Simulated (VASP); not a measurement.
# YSb (F-43m) in VASP: a series of runs

The runs below take YSb through relaxation of cell and atoms, single point, with LDA, PBE, PBEsol.

All numbers are computed with VASP 6.6.1; they aren't measurements. Logs are shortened: lines on timing, memory, paths and dates and some standing lists are left out, and cuts for length are marked.

## Step 1: The cell of the first run

The structure is cubic, space group F-43m (No. 216). The conventional cell has a = 6.953 Å, b = 6.953 Å, c = 6.953 Å, α = 90.00°, β = 90.00°, γ = 90.00°. Within 4.0 Å of Y (site symmetry -43m) lie 4 Sb at 3.01 Å. Within 4.0 Å of Sb (site symmetry -43m) lie 4 Y at 3.01 Å.

## Step 2: Relaxation of cell and atoms, LDA

INCAR

```
  PREC = Accurate
  ENCUT = 500
  EDIFF = 1E-7
  ISMEAR = -1
  SIGMA = 0.02
  LREAL = False
  LASPH = True
  NELM = 120
  ALGO = Normal
  ISIF = 3
  LWAVE = False
  LCHARG = False
  IBRION = 2
  NSW = 80
  EDIFFG = -0.005
  GGA_COMPAT = False
  NELMIN = 4
```

KPOINTS

```
regular mesh
0
Gamma
  6 6 6
```

POSCAR

```
YSb
1.0
    0.0000000000      3.4765685996      3.4765685996
    3.4765685996      0.0000000000      3.4765685996
    3.4765685996      3.4765685996      0.0000000000
Y Sb
1 1
Direct
    0.0000000000      0.0000000000      0.0000000000
    0.2500000000      0.2500000000      0.2500000000
```

Potentials or basis: VASP PAW LDA potentials, release 64 (Y_sv, Sb).

On the command line:

```sh
cat potpaw_LDA.64/Y_sv/POTCAR potpaw_LDA.64/Sb/POTCAR > POTCAR
mpirun -np 1 vasp_std > vasp.out
```

OUTCAR:

```text
PREC = Accurate
   ENCUT = 500
   EDIFF = 1E-7
   ISMEAR = -1
   LREAL = False
   LASPH = True
   NELM = 120
   ISIF = 3
   IBRION = 2
   NSW = 80
   EDIFFG = -0.005
   NELMIN = 4

 ion  position               nearest neighbor table
   1  0.000  0.000  0.000-   2 3.01   2 3.01   2 3.01   2 3.01
   2  0.250  0.250  0.250-   1 3.01   1 3.01   1 3.01   1 3.01

  LATTYP: Found a face centered cubic cell.
 ALAT       =     6.9531371992

  Lattice vectors:

 A1 = (   0.0000000000,   3.4765685996,   3.4765685996)
 A2 = (   3.4765685996,   0.0000000000,   3.4765685996)
 A3 = (   3.4765685996,   3.4765685996,   0.0000000000)

Analysis of symmetry for initial positions (statically):
=====================================================================
 Subroutine PRICEL returns:
 Original cell was already a primitive cell.

 Routine SETGRP: Setting up the symmetry group for a
 face centered cubic supercell.

 Subroutine GETGRP returns: Found 24 space group operations
 (whereof 24 operations were pure point group operations)
 out of a pool of 48 trial point group operations.

The static configuration has the point symmetry T_d .

Analysis of symmetry for dynamics (positions and initial velocities):
=====================================================================
 Subroutine PRICEL returns:
 Original cell was already a primitive cell.

 Routine SETGRP: Setting up the symmetry group for a
 face centered cubic supercell.

 Subroutine GETGRP returns: Found 24 space group operations
 (whereof 24 operations were pure point group operations)
 out of a pool of 48 trial point group operations.

The dynamic configuration has the point symmetry T_d .

 Subroutine INISYM returns: Found 24 space group operations
 (whereof 24 operations are pure point group operations),
 and found     1 'primitive' translations

----------------------------------------------------------------------------------------

                                     Primitive cell

  volume of cell :      84.0393

  direct lattice vectors                    reciprocal lattice vectors
     0.000000000  3.476568600  3.476568600    -0.143819972  0.143819972  0.143819972
     3.476568600  0.000000000  3.476568600     0.143819972 -0.143819972  0.143819972
     3.476568600  3.476568600  0.000000000     0.143819972  0.143819972 -0.143819972

  length of vectors
     4.916610464  4.916610464  4.916610464     0.249103499  0.249103499  0.249103499

  position of ions in fractional coordinates (direct lattice)
     0.000000000  0.000000000  0.000000000
     0.250000000  0.250000000  0.250000000

  ion indices of the primitive-cell ions
   primitive index   ion index
                 1           1
                 2           2

----------------------------------------------------------------------------------------

 KPOINTS: regular mesh

Automatic generation of k-mesh.
 Grid dimensions read from file:
 generate k-points for:    6    6    6

 Generating k-lattice:

  Cartesian coordinates                     Fractional coordinates (reciprocal lattice)
    -0.023969995  0.023969995  0.023969995     0.166666667  0.000000000  0.000000000
     0.023969995 -0.023969995  0.023969995     0.000000000  0.166666667  0.000000000
     0.023969995  0.023969995 -0.023969995     0.000000000  0.000000000  0.166666667

  Length of vectors
     0.041517250  0.041517250  0.041517250

  Shift w.r.t. Gamma in fractional coordinates (k-lattice)
     0.000000000  0.000000000  0.000000000

 Subroutine IBZKPT returns following result:
 ===========================================

 Found     16 irreducible k-points:

 Following reciprocal coordinates:
            Coordinates               Weight
  0.000000  0.000000  0.000000      1.000000
  0.166667  0.000000  0.000000      8.000000
  0.333333  0.000000  0.000000      8.000000
  0.500000  0.000000  0.000000      4.000000
  0.166667  0.166667  0.000000      6.000000
  0.333333  0.166667  0.000000     24.000000
[... 8 lines left out ...]
 -0.333333  0.333333  0.166667     24.000000
 -0.333333  0.500000  0.166667     12.000000
   k-points           NKPTS =     16   k-points in BZ     NKDIM =     16   number of bands    NBANDS=     12
   number of dos      NEDOS =    301   number of ions     NIONS =      2
   total plane-waves  NPLWV =  46656
   dimension x,y,z NGX =    36 NGY =   36 NGZ =   36
   dimension x,y,z NGXF=    72 NGYF=   72 NGZF=   72
   ions per type =               1   1
   NGX,Y,Z   is equivalent  to a cutoff of  12.17, 12.17, 12.17 a.u.
   NGXF,Y,Z  is equivalent  to a cutoff of  24.35, 24.35, 24.35 a.u.
 SYSTEM =  unknown system
   PREC   = accura    normal or accurate (medium, high low for compatibility)
   ISTART =      0    job   : 0-new  1-cont  2-samecut
   ICHARG =      2    charge: 1-file 2-atom 10-const
   ISPIN  =      1    spin polarized calculation?
   LNONCOLLINEAR =      F non collinear calculations
   LSORBIT =      F    spin-orbit coupling
   LASPH  =      T    aspherical Exc in radial PAW
   ENCUT  =  500.0 eV  36.75 Ry    6.06 a.u.   8.96  8.96  8.96*2*pi/ulx,y,z
   NELM   =    120;   NELMIN=  4; NELMDL= -5     # of ELM steps
   EDIFF  = 0.1E-06   stopping-criterion for ELM
   LREAL  =      F    real-space projection
   EDIFFG = -.5E-02   stopping-criterion for IOM
   NSW    =     80    number of steps for IOM
   IBRION =      2    ionic relax: 0-MD 1-quasi-New 2-CG
   NFREE  =      1    steps in history (QN), initial steepest desc. (CG)
   ISIF   =      3    stress and relaxation
   ISYM   =      2    0-nonsym 1-usesym 2-fastsym
   POTIM  = 0.5000    time-step for ionic-motion
   TEBEG  =    0.0;   TEEND  =   0.0 temperature during run
   PSTRESS=    0.0 pullay stress
   NELECT =      16.0000    total number of electrons
   NUPDOWN=      -1.0000    fix difference up-down
   EMIN   =  10.00;   EMAX   =-10.00  energy-range for DOS
   EFERMI =   0.00;   METHOD = LEGACY
   ISMEAR =    -1;   SIGMA  =   0.02  broadening in eV -4-tet -1-fermi 0-gaus
   EFERMI_NEDOS =   21; number of points for ismear=-14 and -15
   IALGO  =     38    algorithm
   IMIX   =      4    mixing-type and parameters
     AMIX     =   0.40;   BMIX     =  1.00
     AMIX_MAG =   1.60;   BMIX_MAG =  1.00
  volume/ion in A,a.u.               =      42.02       283.56
  Fermi-wavevector in a.u.,A,eV,Ry     =   0.941790  1.779725 12.067935  0.886968
  Thomas-Fermi vector in A             =   2.069335
   LORBIT       =      0    0 simple, 1 ext, 2 COOP (PROOUT), +10 PAW based schemes
   GGA     = CA    functional components
   LHFCALC =     F    Hartree Fock is set to
   AEXX    =    0.0000 exact exchange contribution
   IVDW    =     0    specifies the selected vdW correction
   LEPSILON=     F    determine dielectric tensor
   LRPA    =     F    only Hartree local field effects (RPA)
 conjugate gradient relaxation of ions
 non-spin polarized calculation
  energy-cutoff  :      500.00
  volume of cell :       84.04
 maximum number of plane-waves:      2158
   NGX = 17   NGY = 17   NGZ = 17

--------------------------------------- Ionic step        1  -------------------------------------------

 number of electron      15.9999999 magnetization

 Free energy of the ion-electron system (eV)
  ---------------------------------------------------
  ext. energy  EPLUGINS =         0.00000000
  ---------------------------------------------------
  free energy    TOTEN  =       -12.83245169 eV

  energy without entropy =      -12.83245169  energy(sigma->0) =      -12.83245169

------------------------ aborting loop because EDIFF is reached ----------------------------------------

  FORCE on cell =-STRESS in cart. coord.  units (eV):
  Direction    XX          YY          ZZ          XY          YZ          ZX
  --------------------------------------------------------------------------------------
  -------------------------------------------------------------------------------------
  Total       -1.3168208     -1.3168208     -1.3168208     -0.0000000     -0.0000000     -0.0000000
  in kB      -25.1046893    -25.1046893    -25.1046893     -0.0000000     -0.0000000     -0.0000000
  external PRESSURE =     -25.1046893 kB  Pullay stress =       0.0000000 kB

 VOLUME and BASIS-vectors are now :
 -----------------------------------------------------------------------------
  energy-cutoff  :      500.00
  volume of cell :       84.04
      direct lattice vectors                 reciprocal lattice vectors
     0.000000000  3.476568600  3.476568600    -0.143819972  0.143819972  0.143819972
     3.476568600  0.000000000  3.476568600     0.143819972 -0.143819972  0.143819972
     3.476568600  3.476568600  0.000000000     0.143819972  0.143819972 -0.143819972

 POSITION                                       TOTAL-FORCE (eV/Angst)
 -----------------------------------------------------------------------------------
      0.00000      0.00000      0.00000        -0.000000     -0.000000     -0.000000
      1.73828      1.73828      1.73828         0.000000      0.000000      0.000000
 -----------------------------------------------------------------------------------
    total drift:                                0.000000      0.000000      0.000000

  FREE ENERGIE OF THE ION-ELECTRON SYSTEM (eV)
  ---------------------------------------------------
  free  energy   TOTEN  =       -12.8324516917 eV
[... 17 lines left out ...]
 VOLUME and BASIS-vectors are now :
 -----------------------------------------------------------------------------
  energy-cutoff  :      500.00
  volume of cell :       76.28
      direct lattice vectors                 reciprocal lattice vectors
    -0.000000000  3.366140735  3.366140735    -0.148538056  0.148538056  0.148538056
     3.366140735  0.000000000  3.366140735     0.148538056 -0.148538056  0.148538056
     3.366140735  3.366140735 -0.000000000     0.148538056  0.148538056 -0.148538056

 POSITION                                       TOTAL-FORCE (eV/Angst)
 -----------------------------------------------------------------------------------
      6.73228      6.73228      6.73228        -0.000000     -0.000000     -0.000000
      1.68307      1.68307      1.68307         0.000000      0.000000      0.000000
 -----------------------------------------------------------------------------------
    total drift:                                0.000000      0.000000      0.000000

  FREE ENERGIE OF THE ION-ELECTRON SYSTEM (eV)
  ---------------------------------------------------
  free  energy   TOTEN  =       -12.8686372821 eV

  energy  without entropy=      -12.8686372821  energy(sigma->0) =      -12.86863728

--------------------------------------- Ionic step        3  -------------------------------------------

 number of electron      16.0000001 magnetization

 Free energy of the ion-electron system (eV)
  ---------------------------------------------------
  ext. energy  EPLUGINS =         0.00000000
  ---------------------------------------------------
  free energy    TOTEN  =       -12.87783537 eV

  energy without entropy =      -12.87783537  energy(sigma->0) =      -12.87783537

 E-fermi :   2.3322     XC(G=0):  -8.4890

 val. band max:        1.8879059099   @ k =   0.5000   0.5000   0.0000
 cond. band min:       3.1835223253   @ k =   0.5000   0.5000   0.0000
 fundamental gap:      1.2956164154
 Fermi energy:         2.3321854893

 k-point     1 :       0.0000    0.0000    0.0000
  band No.  band energies     occupation
      1     -40.1100      2.00000
      2     -20.2147      2.00000
      3     -20.2147      2.00000
      4     -20.2147      2.00000
      5      -6.2466      2.00000
      6       1.2603      2.00000
      7       1.2603      2.00000
      8       1.2603      2.00000
      9       4.5978      0.00000
     10       4.5978      0.00000
     11       4.7261      0.00000
     12       8.2354      0.00000

 k-point     2 :       0.1667    0.0000    0.0000
  band No.  band energies     occupation
      1     -40.1095      2.00000
      2     -20.2263      2.00000
      3     -20.2164      2.00000
      4     -20.2164      2.00000
      5      -6.1021      2.00000
      6       0.8211      2.00000
      7       1.3378      2.00000
      8       1.3378      2.00000
      9       4.4994      0.00000
     10       4.4994      0.00000
     11       5.5290      0.00000
     12       7.1324      0.00000
[... 221 lines left out ...]
 VOLUME and BASIS-vectors are now :
 -----------------------------------------------------------------------------
  energy-cutoff  :      500.00
  volume of cell :       78.56
      direct lattice vectors                 reciprocal lattice vectors
    -0.000000000  3.399281644  3.399281644    -0.147089901  0.147089901  0.147089901
     3.399281644  0.000000000  3.399281644     0.147089901 -0.147089901  0.147089901
     3.399281644  3.399281644 -0.000000000     0.147089901  0.147089901 -0.147089901

 POSITION                                       TOTAL-FORCE (eV/Angst)
 -----------------------------------------------------------------------------------
      0.00000      0.00000      0.00000        -0.000000     -0.000000     -0.000000
      1.69964      1.69964      1.69964         0.000000      0.000000      0.000000
 -----------------------------------------------------------------------------------
    total drift:                                0.000000      0.000000      0.000000

  FREE ENERGIE OF THE ION-ELECTRON SYSTEM (eV)
  ---------------------------------------------------
  free  energy   TOTEN  =       -12.8778353663 eV

  energy  without entropy=      -12.8778353663  energy(sigma->0) =      -12.87783537

 reached required accuracy - stopping structural energy minimisation
```

Run time: 37 s. Hardware: 1 thread of Intel Xeon 8481C, shared host; peak memory 0.2 GiB.

What came out:

- Free energy: -12.8778 eV
- Relaxed volume: 39.28 Å³/atom
- Relaxed cell: a = 4.807 Å, b = 4.807 Å, c = 4.807 Å, α = 60.00°, β = 60.00°, γ = 60.00°
- Space group after relaxing (to 0.1 Å): F-43m (No. 216)
- Energy gained by relaxing: 22.7 meV/atom
- Ionic steps: 3
- Pressure after relaxing: 0.0 GPa
- Band gap on the k mesh: 1.30 eV

The path:
| step | energy change (eV) | largest force (eV/Å) | pressure (GPa) | volume (Å³) |
| --- | --- | --- | --- | --- |
| 1 | 0.0000 | 0.0000 | -2.51 | 84.04 |
| 2 | -0.0362 | 0.0000 | 1.32 | 76.28 |
| 3 | -0.0454 | 0.0000 | 0.00 | 78.56 |

Final structure:
```
CELL_PARAMETERS angstrom
0.00000 3.39928 3.39928
3.39928 0.00000 3.39928
3.39928 3.39928 0.00000
ATOMIC_POSITIONS crystal
Y 0.00000 0.00000 0.00000
Sb 0.25000 0.25000 0.25000
```

Levels at points of the mesh, in eV from the valence-band top:
| k point | band 5 | band 6 | band 7 | band 8 | band 9 | band 10 | band 11 | band 12 |
| --- | --- | --- | --- | --- | --- | --- | --- | --- |
| (0.00, 0.00, 0.00) | -8.13 | -0.63 | -0.63 | -0.63 | 2.71 | 2.71 | 2.84 | 6.35 |
| (0.50, 0.00, 0.00) | -7.52 | -1.83 | -0.38 | -0.38 | 2.78 | 2.98 | 2.98 | 4.45 |
| (0.50, 0.50, 0.00) | -7.30 | -2.03 | 0.00 | 0.00 | 1.30 | 2.64 | 3.34 | 3.54 |

Caveat: the structure was generated, so it needn't be the stable form of YSb; spin-orbit coupling is left out, which moves the levels of the heavy elements.

## Step 3: Single point, LDA

This run uses another cell than the first one, of 39.17 Å³/atom.

INCAR

```
ALGO     = Normal         # electronic algorithm
EDIFF    = 1E-6           # SCF threshold, eV
ENCUT    = 500            # plane-wave cutoff, eV
GGA      = CA             # functional
GGA_COMPAT= False        
ISIF     = 2              # what is computed and relaxed
ISMEAR   = -1             # smearing method
LASPH    = True           # aspherical terms in the spheres
LCHARG   = False          # write CHGCAR
LREAL    = False          # projectors in reciprocal space
LWAVE    = False          # write WAVECAR
NBANDS   = 15             # bands
NELM     = 120            # most SCF steps
PREC     = Accurate       # precision mode
SIGMA    = 0.02           # smearing width, eV
```

KPOINTS

```
k-points
0
Gamma
  6 6 6
```

POSCAR

```
YSb
1.0
    0.0000000000      3.3961351636      3.3961351636
    3.3961351636      0.0000000000      3.3961351636
    3.3961351636      3.3961351636      0.0000000000
Y Sb
1 1
Direct
    0.0000000000      0.0000000000      0.0000000000
    0.2500000000      0.2500000000      0.2500000000
```

Potentials or basis: VASP PAW LDA potentials, release 64 (Y_sv, Sb).

On the command line:

```sh
cat potpaw_LDA.64/Y_sv/POTCAR potpaw_LDA.64/Sb/POTCAR > POTCAR
mpirun -np 1 vasp_std > vasp.out
```

Run time: 24 s. Hardware: 1 thread of Intel Xeon (Emerald Rapids), shared host; peak memory 0.19 GiB.

Results (log left out):

| Property | Result |
| --- | --- |
| Free energy | -12.8776 eV |
| Pressure | 0.1 GPa |
| Band gap on the k mesh | 1.29 eV |

Levels at points of the mesh, in eV from the valence-band top:
| k point | band 6 | band 7 | band 8 | band 9 | band 10 | band 11 |
| --- | --- | --- | --- | --- | --- | --- |
| (0.00, 0.00, 0.00) | -0.63 | -0.63 | -0.63 | 2.71 | 2.71 | 2.85 |
| (0.50, 0.00, 0.00) | -1.84 | -0.38 | -0.38 | 2.78 | 2.99 | 2.99 |
| (0.50, 0.50, 0.00) | -2.04 | 0.00 | 0.00 | 1.29 | 2.64 | 3.34 |

Caveat: the structure was generated, so it needn't be the stable form of YSb; spin-orbit coupling is left out, which moves the levels of the heavy elements.

## Step 4: Single point, PBE

This run uses another cell than the first one, of 41.72 Å³/atom.

INCAR

```
PREC     = Accurate       # precision mode
ENCUT    = 500            # plane-wave cutoff, eV
EDIFF    = 1E-6           # SCF threshold, eV
ISMEAR   = 0              # smearing method
SIGMA    = 0.01           # smearing width, eV
LREAL    = False          # projectors in reciprocal space
LASPH    = True           # aspherical terms in the spheres
NELM     = 120            # most SCF steps
ALGO     = Normal         # electronic algorithm
ISIF     = 2              # what is computed and relaxed
LWAVE    = False          # write WAVECAR
LCHARG   = True           # write CHGCAR
GGA      = PE             # functional
LELF     = True           # ELF
LVHAR    = True         
NBANDS   = 15             # bands
GGA_COMPAT= False
```

KPOINTS

```
regular mesh
0
Gamma
  4 4 4
```

POSCAR

```
YSb
1.0
    0.0000000000      3.4682596666      3.4682596666
    3.4682596666      0.0000000000      3.4682596666
    3.4682596666      3.4682596666      0.0000000000
Y Sb
1 1
Direct
    0.0000000000      0.0000000000      0.0000000000
    0.2500000000      0.2500000000      0.2500000000
```

Potentials or basis: VASP PAW PBE potentials, release 64 (Y_sv, Sb).

On the command line:

```sh
cat potpaw_PBE.64/Y_sv/POTCAR potpaw_PBE.64/Sb/POTCAR > POTCAR
mpirun -np 1 vasp_std > vasp.out
```

Wall time 15 s (1 thread of Intel Xeon 8481C, shared host); peak memory 0.21 GiB.

It converged, with:

```yaml
Free_energy: -11.8279 eV
Pressure: 0.3 GPa
Band_gap_on_the_k_mesh: 1.45 eV
```

Levels at points of the mesh, in eV from the valence-band top:
```tsv
k point	band 5	band 6	band 7	band 8	band 9	band 10	band 11	band 12
(0.00, 0.00, 0.00)	-7.91	-0.52	-0.52	-0.52	2.75	2.75	2.82	6.15
(0.50, 0.00, 0.00)	-7.36	-1.69	-0.30	-0.30	2.78	2.98	2.98	4.35
(0.50, 0.50, 0.00)	-7.17	-1.85	0.00	0.00	1.45	2.64	3.34	3.51
```

Caveat: the structure was generated, so it needn't be the stable form of YSb; spin-orbit coupling is left out, which moves the levels of the heavy elements.

(Part 1 of 2 ends here.)
